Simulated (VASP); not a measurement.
A cell of KF (rock salt) near equilibrium:

```
CELL_PARAMETERS angstrom
      0.00000     2.71031     2.71031
      2.71031     0.00000     2.71031
      2.71031     2.71031     0.00000
ATOMIC_POSITIONS crystal
  K  0.00000 0.00000 0.00000
  F  0.50000 0.50000 0.50000
```

Level of theory: PBE GGA, VASP's PBE PAW potentials (set 64) (plane waves; VASP).

```
run               ΔE (meV/atom)    σxx    σyy    σzz  largest shear component, with its sign (GPa)  gap (eV)
----------------  -------------  -----  -----  -----  --------------------------------------------  --------
as it is                    0.0  -0.02  -0.02  -0.02                                          0.00      5.95
after one change            0.0  -0.45  -0.45  -0.45                                          0.00      5.87
```
Stress is in GPa, positive when the cell is compressed; gaps are those on the k-mesh, and 0.00 means metallic. At a fixed cutoff the plane-wave basis changes with the cell, which shifts ΔE by as much as the small elastic energy here, so ΔE is no guide to the strain.

Task: Which change was made?
A) biaxial strain of -0.5 % in the xy plane
B) isotropic strain of -0.5 %
C) isotropic strain of +0.5 %
D) isotropic strain of +1.5 %

Result: C, isotropic strain of +0.5 %

The compound is KF in the rock salt structure.
